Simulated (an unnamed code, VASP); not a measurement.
**One calculation of Li3B2H, two programs**

Contents of INCAR:

```
PREC = Accurate
ENCUT = 600
EDIFF = 1E-6
ISMEAR = 0
SIGMA = 0.1
LREAL = False
LASPH = True
NELM = 100
ALGO = Normal
ISIF = 3
LWAVE = False
LCHARG = False
GGA = PE
IBRION = 2
NSW = 90
EDIFFG = -0.04
```

KPOINTS

```
Automatic mesh
0
Gamma
  6 6 2
```

POSCAR

```
Li3B2H
1.0
    3.2898313300      0.0000000000      0.0000000000
   -1.6449156700      2.8490775100      0.0000000000
    0.0000000000      0.0000000000      8.1292032100
Li B H
3 2 1
Direct
    0.3333333300      0.6666666700      0.8404457200
    0.6666666700      0.3333333300      0.1595542800
    0.0000000000      0.0000000000      0.5000000000
    0.3333333300      0.6666666700      0.3297771400
    0.6666666700      0.3333333300      0.6702228600
    0.0000000000      0.0000000000      0.0000000000
```

Input for the unnamed code:

```yaml
crystal:
  lattice:
    - [3.28983133, 0.0, 0.0]
    - [-1.64491567, 2.84907751, 0.0]
    - [0.0, 0.0, 8.12920321]
  atoms:
    - { symbol: Li, position: [0.33333333, 0.66666667, 0.84044572] }
    - { symbol: Li, position: [0.66666667, 0.33333333, 0.15955428] }
    - { symbol: Li, position: [0.0, 0.0, 0.5] }
    - { symbol: B, position: [0.33333333, 0.66666667, 0.32977714] }
    - { symbol: B, position: [0.66666667, 0.33333333, 0.67022286] }
    - { symbol: H, position: [0.0, 0.0, 0.0] }
basis:
  ecutwfc: 420
kpoints:
  mp_grid: { grid: [6, 6, 2] }
hamiltonian:
  xc: pbe
scf:
  occupations: { method: gaussian, width: 0.1 }
  lower_state_search: "off"
output:
  forces: true
  stress: true
  eigenvalues: true
relax:
  adjacent_minimum: "off"
  f_tol: 0.04
  max_steps: 70
  cell: { stress_tol: 0.4 }
```

Alike in both runs: task relaxation of cell and atoms; functional PBE; k mesh 6 × 6 × 2; occupations gaussian, width 0.1 eV; no spin polarisation.

|  | VASP | unnamed code |
| --- | --- | --- |
| version | VASP 6.6.1 | unnamed code |
| potentials or method | VASP PAW PBE potentials, release 64 (Li_sv, B, H) | scalar-relativistic, plane waves, PAW |
| plane-wave cutoff (eV) | 600 | 420 |
| valence electrons in the cell | 16 | 16 |

```tsv
	VASP	unnamed code	unnamed code less VASP
gap on the k mesh at the Fermi level, each at its own relaxed structure (eV)	none	none	-
relaxed volume (Å³/atom)	8.19	8.25	+0.061
relaxed cell length with the largest relative difference (Å)	9.889	9.950	+0.0613
energy change over the relaxation (meV/atom)	-354	-354	0.0
```

A gap of «none» marks a metal or a gap that the smearing closes.

Caveats: the k mesh is coarse (spacing up to 0.39 Å⁻¹), so the values aren't converged; the cutoff is under 1.25 times the usual one of these potentials, so pressure, stress and relaxed cells hold a basis-set (Pulay) error (VASP); the volume moved by over 15 % (VASP).

How long it took:

|  | unnamed code | VASP |
| --- | --- | --- |
| wall time | 18 s | not given |
| run on | 1 thread | 1 core |
| processor | Arm Neoverse V2 | Intel Xeon 6975P-C (Granite Rapids) |
| launch command | `dft run input.yaml --threads 1 --pin off --max-ram 2048MiB --backend cpu --events-out ev --progress --plain --runs-dir out` | `mpirun -np 1 vasp_std > vasp.out` |

Each time is that of a single run on a host shared with other jobs, which can slow it. The unnamed code's time covers its whole relaxation, of 14 steps. The unnamed code was a development build. These times show the scale of the cost.
